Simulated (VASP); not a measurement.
These are PBEsol GGA, VASP's PBE PAW potentials (set 64) (plane waves; VASP 6.6.1) values and carry that method's errors.

Input for VASP

KPOINTS:
```
Automatic mesh
0
Gamma
9 9 9
0 0 0
```

POSCAR:
```
Sn
1
   -0.0000000000     3.2689568387     3.2689568387
    3.2689568387     0.0000000000     3.2689568387
    3.2689568387     3.2689568387     0.0000000000
Sn
2
Direct
  0.0000000000   0.0000000000   0.0000000000
  0.2500000000   0.2500000000   0.2500000000
```

INCAR:
```
SYSTEM = Sn
PREC = Accurate
ENCUT = 400
EDIFF = 1E-6
NELM = 100
ALGO = Normal
LREAL = .FALSE.
LASPH = .TRUE.
ISMEAR = 1
SIGMA = 0.1
GGA = PS
LMAXMIX = 4
LWAVE = .FALSE.
LCHARG = .FALSE.
IBRION = 2
ISIF = 3
NSW = 60
EDIFFG = -0.01
```

POTCAR, in this order: Sn_d (PBE.64 set). Program: vasp_std.

Output

### OSZICAR
```
       N       E                     dE             d eps       ncg     rms          rms(c)
DAV:   1     0.188075204063E+03    0.18808E+03   -0.13231E+04  1264   0.190E+03
DAV:   2     0.910394047357E+01   -0.17897E+03   -0.17722E+03  1264   0.394E+02
DAV:   3    -0.800427317404E+01   -0.17108E+02   -0.17029E+02  1386   0.136E+02
DAV:   4    -0.853842615721E+01   -0.53415E+00   -0.53302E+00  1410   0.266E+01
DAV:   5    -0.855971731565E+01   -0.21291E-01   -0.21290E-01  1730   0.483E+00    0.320E+00
DAV:   6    -0.849211705712E+01    0.67600E-01   -0.44448E-02  1582   0.314E+00    0.181E+00
DAV:   7    -0.845889858246E+01    0.33218E-01   -0.59956E-02  1402   0.291E+00    0.170E-01
DAV:   8    -0.845981357472E+01   -0.91499E-03   -0.67462E-03  1328   0.111E+00    0.647E-02
DAV:   9    -0.846010580524E+01   -0.29223E-03   -0.39821E-04  1606   0.138E-01    0.157E-02
DAV:  10    -0.846010850230E+01   -0.26971E-05   -0.20363E-05  1600   0.529E-02    0.581E-03
DAV:  11    -0.846011043859E+01   -0.19363E-05   -0.34215E-06  1022   0.120E-02    0.172E-03
DAV:  12    -0.846011054392E+01   -0.10533E-06   -0.14180E-07   712   0.558E-03
   1 F= -.84601105E+01 E0= -.84600257E+01  d E =-.846011E+01
```

### OUTCAR
```
------------------------ aborting loop because EDIFF is reached ----------------------------------------
  FORCE on cell =-STRESS in cart. coord.  units (eV):
  Direction    XX          YY          ZZ          XY          YZ          ZX
  --------------------------------------------------------------------------------------
  Total       -0.0164321     -0.0164321     -0.0164321      0.0000000      0.0000000     -0.0000000
  in kB       -0.3768298     -0.3768298     -0.3768298      0.0000000      0.0000000     -0.0000000
  external PRESSURE =      -0.3768298 kB  Pullay stress =       0.0000000 kB
  volume of cell :       69.86
      direct lattice vectors                 reciprocal lattice vectors
     0.000000000  3.268956839  3.268956839    -0.152953993  0.152953993  0.152953993
     3.268956839  0.000000000  3.268956839     0.152953993 -0.152953993  0.152953993
     3.268956839  3.268956839  0.000000000     0.152953993  0.152953993 -0.152953993
 POSITION                                       TOTAL-FORCE (eV/Angst)
 -----------------------------------------------------------------------------------
      0.00000      0.00000      0.00000         0.000000      0.000000      0.000000
      1.63448      1.63448      1.63448        -0.000000     -0.000000     -0.000000
 -----------------------------------------------------------------------------------
    total drift:                                0.000000      0.000000      0.000000
  FREE ENERGIE OF THE ION-ELECTRON SYSTEM (eV)
  ---------------------------------------------------
  free  energy   TOTEN  =        -8.4601105439 eV

  energy  without entropy=       -8.4598560943  energy(sigma->0) =       -8.46002573

 reached required accuracy - stopping structural energy minimisation
```
(Selected blocks of OUTCAR.)

The compound is Sn in the diamond structure, grey tin, stable below 13 °C. It was relaxed first. The start is the result of an earlier pass.
